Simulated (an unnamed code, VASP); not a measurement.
## GaP: VASP beside the unnamed code

One calculation is typed for both programs; each brings its own data sets. How far apart do they land? The cell is taken from a series of runs on this material, whose earlier steps may have relaxed, scaled, displaced or heated it; both programs get it as it stands.

Main program and level: unnamed code; plane waves, with VASP 6.6.1 beside it; LDA.

### 1. Starting point

The cell holds 2 atoms: 1 Ga and 1 P. Cell: a = 3.712 Å, b = 3.712 Å, c = 24.600 Å, α = 90.0°, β = 90.0°, γ = 120.0°. Vacuum lies along c.

Structure file:

```xyz
2
Lattice="3.7118 0.0000 0.0000 -1.8559 3.2145 0.0000 0.0000 0.0000 24.6000" Properties=species:S:1:pos:R:3
Ga    0.0000    2.1430   10.2424
P     1.8559    1.0715    9.7576
```

### 2. VASP: zone-centre phonons, LDA, pair 1

Second derivatives magnify differences that forces hide, and they need a tight electronic threshold.

Lines of VASP's logs that name or quote its potential files are left out.

INCAR reads:

```
SYSTEM = GaP
PREC = Accurate
ENCUT = 500
EDIFF = 1E-08
NELM = 120
ISMEAR = 0
SIGMA = 0.01
LREAL = .FALSE.
ALGO = Normal
GGA = PW92
NBANDS = 15
LORBIT = 11
LWAVE = .FALSE.
LCHARG = .FALSE.
ISIF = 2
IBRION = 8
LASPH = .TRUE.
GGA_COMPAT = .FALSE.
EFERMI = MIDGAP
NELMDL = -8
KPAR = 2
```

POSCAR reads:

```
GaP
1.0
    3.7117878618      0.0000000000      0.0000000000
   -1.8558939309      3.2145025818      0.0000000000
    0.0000000000      0.0000000000     24.6000000000
Ga P
1 1
Direct
    0.3333333333      0.6666666667      0.4163564044
    0.6666666666      0.3333333334      0.3966517257
```

KPOINTS reads:

```
Automatic mesh
0
Gamma
9 9 1
0 0 0
```

The projector-augmented-wave data sets are Ga_d and P (LDA family, release 64).

Command:

```bash
mpirun -np 2 vasp_std
```

Numbers of over 12 decimals in the logs are rounded to 6 here.

Log:

```text
[banner, memory and clock lines left out]
running    2 mpi-ranks, on    1 nodes
 distrk:  each k-point on    1 cores,    2 groups
 distr:  one band on    1 cores,    1 groups

 POSCAR found type information on POSCAR GaP
 POSCAR found :  2 types and       2 ions
|                                                                             |
|               ----> ADVICE to this user running VASP <----                  |
|                                                                             |
|     You enforced a specific xc type in the INCAR file but a different       |
|     [... a line on the potential file left out ...]
|     I HOPE YOU KNOW WHAT YOU ARE DOING!                                     |
|                                                                             |

 LDA part: xc-table for (Slater(with rela. corr.)+PW92), standard interpolation
 POSCAR, INCAR and KPOINTS ok, starting setup
 FFT: planning ... GRIDC
 FFT: planning ... GRID_SOFT
 FFT: planning ... GRID
 WAVECAR not read
 entering main loop
       N       E                     dE             d eps       ncg     rms          rms(c)
DAV:   1     0.878802417761E+02    0.87880E+02   -0.73938E+03   416   0.895E+02
DAV:   2    -0.530590386390E+00   -0.88411E+02   -0.84118E+02   452   0.182E+02
DAV:   3    -0.948954023334E+01   -0.89589E+01   -0.89150E+01   460   0.608E+01
DAV:   4    -0.987114090279E+01   -0.38160E+00   -0.38132E+00   530   0.135E+01
DAV:   5    -0.987566154003E+01   -0.45206E-02   -0.45187E-02   475   0.154E+00
DAV:   6    -0.987583842217E+01   -0.17688E-03   -0.17687E-03   551   0.327E-01
DAV:   7    -0.987584120808E+01   -0.27859E-05   -0.27858E-05   489   0.375E-02
DAV:   8    -0.987584130991E+01   -0.10184E-06   -0.10179E-06   586   0.755E-03    0.498E+00
DAV:   9    -0.934471553286E+01    0.53113E+00   -0.97324E-01   528   0.145E+01    0.322E+00
DAV:  10    -0.925432958763E+01    0.90386E-01   -0.42583E-01   493   0.416E+00    0.919E-01
DAV:  11    -0.924592945303E+01    0.84001E-02   -0.49834E-02   465   0.252E+00    0.481E-01
DAV:  12    -0.924360842003E+01    0.23210E-02   -0.80543E-03   512   0.750E-01    0.170E-01
DAV:  13    -0.924346754934E+01    0.14087E-03   -0.97175E-04   511   0.324E-01    0.923E-02
DAV:  14    -0.924299398665E+01    0.47356E-03   -0.13106E-03   459   0.267E-01    0.736E-02
[...]
DAV:  24    -0.924471892136E+01   -0.12944E-05   -0.10238E-07   458   0.250E-03    0.156E-03
DAV:  25    -0.924472185863E+01   -0.29373E-05   -0.11953E-07   430   0.141E-03    0.204E-04
DAV:  26    -0.924472226997E+01   -0.41134E-06   -0.11221E-08   387   0.660E-04    0.355E-04
DAV:  27    -0.924472249551E+01   -0.22554E-06   -0.22889E-09   334   0.308E-04    0.160E-04
DAV:  28    -0.924472266563E+01   -0.17011E-06   -0.42905E-09   373   0.288E-04    0.212E-04
DAV:  29    -0.924472270446E+01   -0.38834E-07   -0.41635E-10   376   0.125E-04    0.522E-05
DAV:  30    -0.924472272498E+01   -0.20525E-07   -0.42085E-10   327   0.909E-05    0.135E-04
DAV:  31    -0.924472273048E+01   -0.54924E-08   -0.37948E-11   348   0.580E-05
   1 F= -.92447227E+01 E0= -.92447227E+01  d E =0.000000E+00
 Linear response reoptimize wavefunctions to high precision
DAV:   1    -0.924472273231E+01   -0.18335E-08    0.12397E-11   341   0.344E-05
DAV:   2    -0.924472273231E+01   -0.27285E-11    0.68646E-11   369   0.190E-05
 Linear response DOF=           4
 Linear response progress:
  Degree of freedom:   1/  4
       N       E                     dE             d eps       ncg     rms          rms(c)
RMM:   1    -0.169726550796E+00   -0.16973E+00   -0.67477E-03  1521   0.862E+00
RMM:   2    -0.167004742530E+00    0.27218E-02   -0.42096E-02  2412   0.154E+00    0.822E-02
RMM:   3    -0.166756069559E+00    0.24867E-03   -0.26216E-03  2526   0.363E-01    0.656E-02
RMM:   4    -0.166598511568E+00    0.15756E-03   -0.19496E-04  2578   0.132E-01    0.151E-02
RMM:   5    -0.166587428201E+00    0.11083E-04   -0.82474E-05  2674   0.511E-02    0.445E-03
RMM:   6    -0.166572979993E+00    0.14448E-04   -0.21350E-05  2692   0.224E-02    0.120E-03
RMM:   7    -0.166571394161E+00    0.15858E-05   -0.57131E-06  2672   0.102E-02    0.560E-04
RMM:   8    -0.166569116690E+00    0.22775E-05   -0.31360E-06  2687   0.491E-03    0.905E-05
RMM:   9    -0.166568529892E+00    0.58680E-06   -0.14288E-06  2754   0.250E-03    0.456E-05
RMM:  10    -0.166568237623E+00    0.29227E-06   -0.61576E-07  2734   0.130E-03    0.226E-05
RMM:  11    -0.166568042703E+00    0.19492E-06   -0.23221E-07  2760   0.685E-04    0.762E-06
RMM:  12    -0.166568005737E+00    0.36965E-07   -0.65242E-08  2706   0.368E-04    0.734E-06
RMM:  13    -0.166567966791E+00    0.38946E-07   -0.66239E-08  2671   0.201E-04    0.381E-06
RMM:  14    -0.166567943430E+00    0.23361E-07   -0.83967E-08  2635   0.114E-04    0.141E-06
RMM:  15    -0.166567940175E+00    0.32550E-08   -0.53373E-08  2568   0.660E-05    0.124E-06
 first order change of Fermi-energy  -0.10206E-03
 force on displaced ion       1 direction 1 : -16.996   0.002  -0.000
 Linear response progress:
  Degree of freedom:   2/  4
       N       E                     dE             d eps       ncg     rms          rms(c)
RMM:   1    -0.177296503952E+00   -0.17730E+00    0.43948E-01   448   0.103E+01
RMM:   2    -0.178908959406E+00   -0.16125E-02   -0.23326E-02   646   0.135E+00    0.620E-02
RMM:   3    -0.179640297467E+00   -0.73134E-03   -0.64132E-03   667   0.514E-01    0.406E-02
RMM:   4    -0.179677424217E+00   -0.37127E-04   -0.15552E-03   750   0.198E-01    0.174E-02
RMM:   5    -0.179688875193E+00   -0.11451E-04   -0.69991E-05   774   0.535E-02    0.548E-03
RMM:   6    -0.179701940006E+00   -0.13065E-04   -0.83711E-06   761   0.214E-02    0.239E-03
RMM:   7    -0.179705230943E+00   -0.32909E-05   -0.11710E-06   732   0.951E-03    0.119E-03
RMM:   8    -0.179711072751E+00   -0.58418E-05   -0.38951E-07   756   0.478E-03    0.468E-04
RMM:   9    -0.179713430206E+00   -0.23575E-05   -0.34484E-07   744   0.228E-03    0.349E-04
RMM:  10    -0.179715168510E+00   -0.17383E-05   -0.23453E-07   748   0.135E-03    0.244E-04
RMM:  11    -0.179716439806E+00   -0.12713E-05   -0.54933E-08   734   0.706E-04    0.118E-04
RMM:  12    -0.179717053838E+00   -0.61403E-06   -0.43202E-08   763   0.525E-04    0.887E-05
RMM:  13    -0.179717153074E+00   -0.99237E-07   -0.21720E-08   695   0.329E-04    0.587E-05
RMM:  14    -0.179716997631E+00    0.15544E-06   -0.15410E-08   707   0.248E-04    0.199E-05
RMM:  15    -0.179716900452E+00    0.97180E-07   -0.19318E-09   710   0.148E-04    0.228E-05
RMM:  16    -0.179717014611E+00   -0.11416E-06   -0.17824E-09   726   0.103E-04    0.136E-05
RMM:  17    -0.179717049916E+00   -0.35304E-07   -0.41811E-10   718   0.476E-05    0.462E-06
RMM:  18    -0.179717047330E+00    0.25854E-08   -0.15946E-10   735   0.355E-05    0.398E-06
 first order change of Fermi-energy  -0.52894E+00
 force on displaced ion       1 direction 3 :  -0.000   0.000  -2.302
 Linear response progress:
  Degree of freedom:   3/  4
       N       E                     dE             d eps       ncg     rms          rms(c)
RMM:   1    -0.527657096460E-01   -0.52766E-01   -0.55540E-05  3046   0.213E+00
RMM:   2    -0.479309318249E-01    0.48348E-02   -0.10011E-02  2271   0.763E-01    0.144E-01
RMM:   3    -0.482682598017E-01   -0.33733E-03   -0.93346E-04  2403   0.265E-01    0.728E-02
RMM:   4    -0.486167804750E-01   -0.34852E-03   -0.19878E-04  2390   0.982E-02    0.123E-02
RMM:   5    -0.486041213159E-01    0.12659E-04   -0.13574E-05  2643   0.300E-02    0.776E-03
RMM:   6    -0.485803246821E-01    0.23797E-04   -0.29841E-06  2549   0.116E-02    0.237E-03
RMM:   7    -0.486040402934E-01   -0.23716E-04   -0.70971E-07  2586   0.579E-03    0.102E-03
RMM:   8    -0.486031379348E-01    0.90236E-06   -0.52463E-08  2701   0.193E-03    0.192E-04
RMM:   9    -0.486030158940E-01    0.12204E-06   -0.27124E-08  2672   0.709E-04    0.158E-04
RMM:  10    -0.486025124329E-01    0.50346E-06   -0.16393E-08  2546   0.340E-04    0.428E-05
RMM:  11    -0.486028311331E-01   -0.31870E-06   -0.30810E-09  2619   0.157E-04    0.394E-06
RMM:  12    -0.486028616943E-01   -0.30561E-07    0.88620E-10  2655   0.674E-05    0.476E-06
RMM:  13    -0.486028635881E-01   -0.18939E-08   -0.15746E-10  2664   0.321E-05    0.143E-06
 first order change of Fermi-energy   0.10345E-03
 force on displaced ion       2 direction 1 : -16.974   0.002   0.000
 Linear response progress:
  Degree of freedom:   4/  4
       N       E                     dE             d eps       ncg     rms          rms(c)
RMM:   1    -0.701227871626E-01   -0.70123E-01    0.35227E-02   766   0.148E+00
RMM:   2    -0.698115564980E-01    0.31123E-03   -0.38586E-03   663   0.408E-01    0.631E-02
RMM:   3    -0.698666370748E-01   -0.55081E-04   -0.42822E-04   731   0.148E-01    0.396E-02
RMM:   4    -0.698824097209E-01   -0.15773E-04   -0.53308E-05   771   0.510E-02    0.244E-02
RMM:   5    -0.698822530603E-01    0.15666E-06   -0.12671E-05   774   0.223E-02    0.334E-03
RMM:   6    -0.698753209241E-01    0.69321E-05   -0.16889E-06   736   0.884E-03    0.161E-03
RMM:   7    -0.698758448091E-01   -0.52389E-06   -0.35581E-07   766   0.360E-03    0.655E-04
RMM:   8    -0.698768062161E-01   -0.96141E-06   -0.71245E-08   768   0.147E-03    0.538E-04
RMM:   9    -0.698767009744E-01    0.10524E-06   -0.11685E-07   726   0.115E-03    0.509E-04
RMM:  10    -0.698763193837E-01    0.38159E-06   -0.62613E-09   758   0.376E-04    0.261E-04
RMM:  11    -0.698753227698E-01    0.99661E-06   -0.68985E-08   718   0.588E-04    0.111E-04
RMM:  12    -0.698755419274E-01   -0.21916E-06   -0.41922E-09   776   0.192E-04    0.769E-05
RMM:  13    -0.698760392797E-01   -0.49735E-06   -0.16692E-08   723   0.287E-04    0.669E-05
RMM:  14    -0.698760803051E-01   -0.41025E-07   -0.26408E-09   761   0.112E-04    0.572E-05
RMM:  15    -0.698761143368E-01   -0.34032E-07   -0.14321E-09   760   0.995E-05    0.243E-05
RMM:  16    -0.698761086638E-01    0.56730E-08    0.27439E-11   783   0.422E-05    0.862E-06
 first order change of Fermi-energy   0.52998E+00
 force on displaced ion       2 direction 3 :  -0.000  -0.000  -2.285
 Linear response finished
```

From OUTCAR (step 2):

```text
ion  position               nearest neighbor table
   1  0.333  0.667  0.416-   2 2.20   2 2.20   2 2.20
   2  0.667  0.333  0.397-   1 2.20   1 2.20   1 2.20

  LATTYP: Found a hexagonal cell.
 ALAT       =     3.7117878618
 C/A-ratio  =     6.6275339313

 Subroutine GETGRP returns: Found  6 space group operations
 (whereof  6 operations were pure point group operations)

The static configuration has the point symmetry C_3v.

 Found     12 irreducible k-points:

   k-points           NKPTS =     12   k-points in BZ     NKDIM =     12   number of bands    NBANDS=     15

   dimension x,y,z NGX =    28 NGY =   28 NGZ =  180
   dimension x,y,z NGXF=    56 NGYF=   56 NGZF=  360

   ENCUT  =  500.0 eV  36.75 Ry    6.06 a.u.   6.77  6.77 44.85*2*pi/ulx,y,z

   NELECT =      18.0000    total number of electrons

 k-points in reciprocal lattice and weights: Automatic mesh
   0.00000000  0.00000000  0.00000000       0.012
   0.11111111  0.00000000  0.00000000       0.074
   0.22222222  0.00000000  0.00000000       0.074
   0.33333333 -0.00000000  0.00000000       0.074
   0.44444444  0.00000000  0.00000000       0.074
   0.11111111  0.11111111  0.00000000       0.074
   0.22222222  0.11111111  0.00000000       0.148
   0.33333333  0.11111111  0.00000000       0.148
   0.44444444  0.11111111  0.00000000       0.074
   0.22222222  0.22222222  0.00000000       0.074
   0.33333333  0.22222222  0.00000000       0.148
   0.33333333  0.33333333  0.00000000       0.025

 average (electrostatic) potential at core
       1 -74.9993       2 -92.6946

  Total        2.2328597      2.2328597     -0.0076794     -0.0000000     -0.0000000      0.0000000
  in kB       12.1882115     12.1882115     -0.0419184     -0.0000000     -0.0000000      0.0000000
  external PRESSURE =       8.1115016 kB  Pullay stress =       0.0000000 kB

  energy-cutoff  :      500.00
  volume of cell :      293.52
      direct lattice vectors                 reciprocal lattice vectors
     3.711787862  0.000000000  0.000000000     0.269411948  0.155545061  0.000000000
    -1.855893931  3.214502582  0.000000000     0.000000000  0.311090122  0.000000000
     0.000000000  0.000000000 24.600000000     0.000000000  0.000000000  0.040650407

 POSITION                                       TOTAL-FORCE (eV/Angst)
 -----------------------------------------------------------------------------------
     -0.00000      2.14300     10.24237        -0.000000      0.000000      0.003513
      1.85589      1.07150      9.75763         0.000000     -0.000000     -0.003513
 -----------------------------------------------------------------------------------
    total drift:                               -0.000000      0.000000      0.000303

 Eigenvectors and eigenvalues of the dynamical matrix
 ----------------------------------------------------

   1 f  =   13.910796 THz    87.404111 2PiTHz  464.014217 cm-1    57.530405 meV
             X         Y         Z           dx          dy          dz
     -0.000000  2.143002 10.242368     0.000000    0.554860   -0.000000
      1.855894  1.071501  9.757632     0.000000   -0.831944    0.000000

   2 f  =   13.910796 THz    87.404111 2PiTHz  464.014217 cm-1    57.530405 meV
             X         Y         Z           dx          dy          dz
     -0.000000  2.143002 10.242368    -0.554860    0.000000    0.000000
      1.855894  1.071501  9.757632     0.831944    0.000000    0.000000

   3 f  =    5.108258 THz    32.096135 2PiTHz  170.393162 cm-1    21.126050 meV
             X         Y         Z           dx          dy          dz
     -0.000000  2.143002 10.242368     0.000000   -0.000000   -0.556032
      1.855894  1.071501  9.757632     0.000000   -0.000000    0.831161

   4 f/i=    0.004126 THz     0.025922 2PiTHz    0.137615 cm-1     0.017062 meV
             X         Y         Z           dx          dy          dz
     -0.000000  2.143002 10.242368     0.000000   -0.831944   -0.000000
      1.855894  1.071501  9.757632     0.000000   -0.554860   -0.000000

   5 f/i=    0.004126 THz     0.025922 2PiTHz    0.137615 cm-1     0.017062 meV
             X         Y         Z           dx          dy          dz
     -0.000000  2.143002 10.242368    -0.831944    0.000000    0.000000
      1.855894  1.071501  9.757632    -0.554860    0.000000    0.000000

   6 f/i=    0.008712 THz     0.054742 2PiTHz    0.290616 cm-1     0.036032 meV
             X         Y         Z           dx          dy          dz
     -0.000000  2.143002 10.242368     0.000000    0.000000   -0.831161
      1.855894  1.071501  9.757632     0.000000    0.000000   -0.556032

 ELASTIC MODULI CONTR FROM IONIC RELAXATION (kBar)
 Direction    XX          YY          ZZ          XY          YZ          ZX
 --------------------------------------------------------------------------------
 XX        -124.5973     -6.1166    -14.8094      0.0000    -31.9273      0.0000
 YY          -6.1166   -124.5973    -14.8094      0.0000     31.9273      0.0000
 ZZ         -14.8094    -14.8094     -3.3557      0.0000     -0.0000      0.0000
 XY           0.0000      0.0000      0.0000    -59.2404      0.0000    -36.7367
 YZ         -31.9273     31.9273     -0.0000      0.0000    -17.2070      0.0000
 ZX           0.0000      0.0000      0.0000    -36.7367      0.0000    -22.7815
 --------------------------------------------------------------------------------
```

(Part 1 of 2 ends here.)

[Lines on the potential files, build, host, timing and source positions are cut from VASP's logs without a mark.]

[Logs are printed without paths, hosts, clocks, repeated set-up lines and the standing remarks that a program may print on its own settings, such as how far it seeks lower states.]

[Hosts, paths, dates, database ids (printed as entryN), source tags and the programs' standing remarks are cut or masked in the printed files.]

[VASP runs that did not converge can be left out without a line of their own.]
